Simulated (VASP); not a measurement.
Computed with PBE GGA with D3 dispersion (Becke-Johnson damping), VASP's PBE PAW potentials (set 64) (plane waves; VASP).

Input for VASP

### KPOINTS
```
K-points
0
G
7 7 7
0 0 0
```

### INCAR
```
SYSTEM = MnS
PREC = Accurate; ENCUT = 520; LREAL = .FALSE.
LASPH = .TRUE.
EDIFF = 1E-7; NELM = 100; ALGO = Normal
LMAXMIX = 4
ISMEAR = 0; SIGMA = 0.05
GGA = PE; IVDW = 12
MAGMOM = 4.1 -4.1 0.0 0.0
ISPIN = 2
IBRION = 2; NSW = 30; ISIF = 4
EDIFFG = -0.01
LWAVE = .FALSE.; LCHARG = .FALSE.; LORBIT = 10
```

**POSCAR**
```
MnS
1.0
  4.9771779265   2.4781906099   2.4781906099
  2.4781906099   4.9771779265   2.4781906099
  2.4781906099   2.4781906099   4.9771779265
Mn S
2 2
Cart
  7.4553685364   7.4553685364   4.9563812198
  4.9667795732   4.9667795732   4.9667795731
  2.4833897866   2.4833897866   2.4833897866
  7.4501693597   7.4501693597   7.4501693597
```

POTCAR, in this order: Mn_pv S (PBE.64 set). Program: vasp_std.

The resulting files:

OUTCAR:
```
 ion  position               nearest neighbor table
   1  0.000  0.000  0.000-   4 2.49   4 2.49   3 2.49   3 2.49   4 2.49   3 2.49
   2  0.500  0.500  0.500-   3 2.49   3 2.49   4 2.49   4 2.49   3 2.49   4 2.49
   3  0.250  0.250  0.250-   1 2.49   1 2.49   2 2.49   2 2.49   1 2.49   2 2.49
   4  0.750  0.750  0.750-   2 2.49   2 2.49   1 2.49   1 2.49   2 2.49   1 2.49
  LATTYP: Found a trigonal (rhomboedric) cell.
 ALAT       =     6.0872947612
 COS(alpha) =     0.8314691388
 Subroutine PRICEL returns following result:
  LATTYP: Found a trigonal (rhomboedric) cell.
 ALAT       =     3.5194116244
 COS(alpha) =     0.4958172584
 Subroutine GETGRP returns: Found 12 space group operations
The static configuration has the point symmetry D_3d.
The dynamic configuration has the point symmetry D_3d.
The overall configuration has the point symmetry D_3d.
 Subroutine INISYM returns: Found 12 space group operations
 Subroutine IBZKPT returns following result:
 Found     44 irreducible k-points:

 Following reciprocal coordinates:
            Coordinates               Weight
  0.000000  0.000000  0.000000      1.000000
  0.142857  0.000000  0.000000      6.000000
  0.285714  0.000000  0.000000      6.000000
...
```

OSZICAR:
```
       N       E                     dE             d eps       ncg     rms          rms(c)
DAV:   1     0.394979927830E+03    0.39498E+03   -0.21537E+04  4184   0.183E+03
DAV:   2     0.508927447386E+01   -0.38989E+03   -0.38433E+03  4118   0.500E+02
DAV:   3    -0.294203672892E+02   -0.34510E+02   -0.33986E+02  5683   0.139E+02
DAV:   4    -0.304413635068E+02   -0.10210E+01   -0.10101E+01  4720   0.227E+01
DAV:   5    -0.304643885185E+02   -0.23025E-01   -0.23021E-01  5087   0.387E+00    0.183E+01
DAV:   6    -0.284120486126E+02    0.20523E+01   -0.27875E+01  5262   0.500E+01    0.162E+01
DAV:   7    -0.283018740294E+02    0.11017E+00   -0.30764E+00  5028   0.209E+01    0.940E+00
DAV:   8    -0.283238546112E+02   -0.21981E-01   -0.32461E-01  5261   0.493E+00    0.447E+00
DAV:   9    -0.283085490418E+02    0.15306E-01   -0.69535E-02  5394   0.253E+00    0.363E-01
DAV:  10    -0.283108837777E+02   -0.23347E-02   -0.14564E-02  5057   0.801E-01    0.213E-01
DAV:  11    -0.283109023070E+02   -0.18529E-04   -0.92316E-04  4708   0.247E-01    0.134E-01
DAV:  12    -0.283109433833E+02   -0.41076E-04   -0.25153E-04  5000   0.980E-02    0.101E-01
DAV:  13    -0.283109688994E+02   -0.25516E-04   -0.29885E-05  4587   0.345E-02    0.558E-02
DAV:  14    -0.283109750330E+02   -0.61335E-05   -0.11878E-05  4426   0.286E-02    0.116E-02
DAV:  15    -0.283109761242E+02   -0.10912E-05   -0.11193E-06  5251   0.950E-03    0.366E-03
DAV:  16    -0.283109761330E+02   -0.88312E-08   -0.88763E-08  2875   0.221E-03
   1 F= -.29646404E+02 E0= -.29646404E+02  d E =-.296464E+02  mag=     0.0000
```

**OUTCAR**
```
------------------------ aborting loop because EDIFF is reached ----------------------------------------
 Edisp (eV)   -1.33543
  volume of cell :       62.03
      direct lattice vectors                 reciprocal lattice vectors
     4.977177926  2.478190610  2.478190610     0.300331014 -0.099831081 -0.099831081
     2.478190610  4.977177926  2.478190610    -0.099831081  0.300331014 -0.099831081
     2.478190610  2.478190610  4.977177926    -0.099831081 -0.099831081  0.300331014
 POSITION                                       TOTAL-FORCE (eV/Angst)
 -----------------------------------------------------------------------------------
      0.00000      0.00000      0.00000         0.000000     -0.000000     -0.000000
      4.96678      4.96678      4.96678         0.000000      0.000000     -0.000000
      2.48339      2.48339      2.48339         0.000000     -0.000000      0.000000
      7.45017      7.45017      7.45017        -0.000000      0.000000     -0.000000
 -----------------------------------------------------------------------------------
    total drift:                                0.000000     -0.000000     -0.000000
  FREE ENERGIE OF THE ION-ELECTRON SYSTEM (eV)
  ---------------------------------------------------
  free  energy   TOTEN  =       -29.6464043571 eV

  energy  without entropy=      -29.6464043570  energy(sigma->0) =      -29.64640436

 total charge

# of ion       s       p       d       tot
------------------------------------------
    1        0.235   6.203   5.010  11.447
    2        0.235   6.203   5.010  11.447
    3        1.326   2.448   0.000   3.773
    4        1.326   2.448   0.000   3.773
--------------------------------------------------
tot          3.120  17.301  10.020  30.441

 magnetization (x)

# of ion       s       p       d       tot
------------------------------------------
    1        0.014   0.015   3.989   4.018
    2       -0.014  -0.015  -3.989  -4.018
    3        0.000   0.000   0.000   0.000
    4        0.000   0.000   0.000   0.000
--------------------------------------------------
tot          0.000   0.000   0.000   0.000

 reached required accuracy - stopping structural energy minimisation
```
(Selected blocks of OUTCAR.)

File OUTCAR:
```
 val. band max:        7.9358274434   @ k =   0.4286   0.4286   0.4286

 cond. band min:       8.3405977350   @ k =   0.4286   0.0000   0.0000


 Fermi energy:         8.1367065271

 spin component 1

 k-point     1 :       0.0000    0.0000    0.0000
  band No.  band energies     occupation
      1     -42.2887      1.00000
      2     -42.2887      1.00000
      3     -42.2829      1.00000
      4     -37.9827      1.00000
      5     -37.9827      1.00000
      6     -37.9456      1.00000
      7      -7.1560      1.00000
      8      -5.4467      1.00000
      9       0.6054      1.00000
     10       3.3320      1.00000
     11       3.3320      1.00000
     12       5.0780      1.00000
     13       5.0780      1.00000
     14       5.2976      1.00000
     15       6.2842      1.00000
     16       6.2842      1.00000
     17       6.3482      1.00000
     18       6.4196      1.00000
     19       6.4196      1.00000
     20       8.8736      0.00000
     21       8.8736      0.00000
     22       9.0506      0.00000
     23      10.8499      0.00000

 k-point     2 :       0.1429    0.0000    0.0000
  band No.  band energies     occupation
      1     -42.2909      1.00000
      2     -42.2893      1.00000
      3     -42.2826      1.00000
      4     -37.9856      1.00000
      5     -37.9834      1.00000
      6     -37.9452      1.00000
      7      -6.9334      1.00000
      8      -5.3970      1.00000
      9       0.9057      1.00000
     10       3.1053      1.00000
     11       3.3784      1.00000
     12       4.3579      1.00000
     13       4.8141      1.00000
     14       5.0954      1.00000
     15       5.2635      1.00000
     16       5.9958      1.00000
     17       6.0477      1.00000
     18       6.7120      1.00000
     19       7.3656      1.00000
     20       8.8172      0.00000
     21       9.1046      0.00000
     22       9.1101      0.00000
     23       9.9686      0.00000
...
```

The compound is MnS in the rock salt, AFM-II order structure. This cell is one point of a volume scan, at 0.97 of the reference volume.
